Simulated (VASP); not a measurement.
Level of theory: PBE GGA, VASP's PBE PAW potentials (set 64) (plane waves; VASP 6.6.1).

A VASP calculation is set up with these files.

**INCAR**
```
SYSTEM = Cd33Te32
PREC = Normal
ENCUT = 400
EDIFF = 1E-5
NELM = 100
ALGO = Fast
LREAL = Auto
LASPH = .TRUE.
ISMEAR = 0
SIGMA = 0.05
GGA = PE
LMAXMIX = 4
LWAVE = .FALSE.
LCHARG = .FALSE.
NELMIN = 4
ISYM = 0
NELECT = 590.0
IBRION = 2
ISIF = 2
NSW = 60
EDIFFG = -0.03
```

### KPOINTS
```
Automatic mesh
0
G
1 1 1
0 0 0
```

File POSCAR:
```
Cd33Te32
1.0
 13.2498873621   0.0000000000   0.0000000000
  0.0000000000  13.2498873621   0.0000000000
  0.0000000000   0.0000000000  13.2498873621
Cd Te
33 32
Cart
  6.6249436811   0.0000000000   0.0000000000
  9.9374155216   3.3124718405   0.0000000000
  9.9374155216   0.0000000000   3.3124718405
  0.0000000000   0.0000000000   0.0000000000
  3.3124718405   3.3124718405   0.0000000000
  6.6249436811   6.6249436811   0.0000000000
  9.9374155216   9.9374155216   0.0000000000
  3.3124718405   0.0000000000   3.3124718405
  6.6001133921   3.2684424648   3.3561434693
  9.9374155216   6.6249436811   3.3124718405
  6.6249436811   0.0000000000   6.6249436811
  9.9374155216   3.3124718405   6.6249436811
  9.9374155216   0.0000000000   9.9374155216
  0.0000000000   6.6249436811   0.0000000000
  3.3124718405   9.9374155216   0.0000000000
  0.0000000000   3.3124718405   3.3124718405
  3.2806986106   6.6478659862   3.3244894884
  6.6249436811   9.9374155216   3.3124718405
  0.0000000000   0.0000000000   6.6249436811
  3.3530694954   3.3043099099   6.6302701358
  6.6195112272   6.5967744205   6.6643753458
  9.9374155216   9.9374155216   6.6249436811
  3.3124718405   0.0000000000   9.9374155216
  6.6249436811   3.3124718405   9.9374155216
  9.9374155216   6.6249436811   9.9374155216
  0.0000000000   9.9374155216   3.3124718405
  0.0000000000   6.6249436811   6.6249436811
  3.3124718405   9.9374155216   6.6249436811
  0.0000000000   3.3124718405   9.9374155216
  3.3124718405   6.6249436811   9.9374155216
  6.6249436811   9.9374155216   9.9374155216
  0.0000000000   9.9374155216   9.9374155216
  4.9812289043   4.9970492699   4.9731729728
  8.2811796013   1.6562359203   1.6562359203
 11.5936514418   4.9687077608   1.6562359203
 11.5936514418   1.6562359203   4.9687077608
  1.6562359203   1.6562359203   1.6562359203
  4.9687077608   4.9687077608   1.6562359203
  8.2811796013   8.2811796013   1.6562359203
 11.5936514418  11.5936514418   1.6562359203
  4.9687077608   1.6562359203   4.9687077608
  8.2811796013   4.9687077608   4.9687077608
 11.5936514418   8.2811796013   4.9687077608
  8.2811796013   1.6562359203   8.2811796013
 11.5936514418   4.9687077608   8.2811796013
 11.5936514418   1.6562359203  11.5936514418
  1.6562359203   8.2811796013   1.6562359203
  4.9687077608  11.5936514418   1.6562359203
  1.6562359203   4.9687077608   4.9687077608
  4.9687077608   8.2811796013   4.9687077608
  8.2811796013  11.5936514418   4.9687077608
  1.6562359203   1.6562359203   8.2811796013
  4.9687077608   4.9687077608   8.2811796013
  8.2811796013   8.2811796013   8.2811796013
 11.5936514418  11.5936514418   8.2811796013
  4.9687077608   1.6562359203  11.5936514418
  8.2811796013   4.9687077608  11.5936514418
 11.5936514418   8.2811796013  11.5936514418
  1.6562359203  11.5936514418   4.9687077608
  1.6562359203   8.2811796013   8.2811796013
  4.9687077608  11.5936514418   8.2811796013
  1.6562359203   4.9687077608  11.5936514418
  4.9687077608   8.2811796013  11.5936514418
  8.2811796013  11.5936514418  11.5936514418
  1.6562359203  11.5936514418  11.5936514418
```

POTCAR, in this order: Cd Te (PBE.64 set). Program: vasp_gam.

The cell is charged, with a uniform compensating background. The supercell is sampled at Γ alone, which is coarse: total energies, pressure and levels can be off, energies of defects by several tenths of an eV.

Predict the energy per atom (σ→0).

```
Item                           Result
---------------------  --------------
energy per atom (σ→0)  -2.245 eV/atom
```

### OSZICAR
```
...
  14 F= -.14590595E+03 E0= -.14590595E+03  d E =-.959091E-02
       N       E                     dE             d eps       ncg     rms          rms(c)
DAV:   1    -0.145906518540E+03   -0.57217E-03   -0.11348E+00   728   0.169E+00    0.179E-01
RMM:   2    -0.145907167994E+03   -0.64945E-03   -0.74024E-03   708   0.153E-01    0.463E-02
RMM:   3    -0.145907262173E+03   -0.94178E-04   -0.10090E-03   708   0.574E-02    0.398E-02
RMM:   4    -0.145907265306E+03   -0.31334E-05   -0.14652E-04   711   0.215E-02    0.254E-02
RMM:   5    -0.145907266922E+03   -0.16162E-05   -0.38501E-05   490   0.106E-02
  15 F= -.14590727E+03 E0= -.14590727E+03  d E =-.132067E-02
```

The cell is a supercell with a defect, built from CdTe (zinc blende): Cd_i, charge -2. The run is not spin-polarised, so no state with unpaired spins was tried.
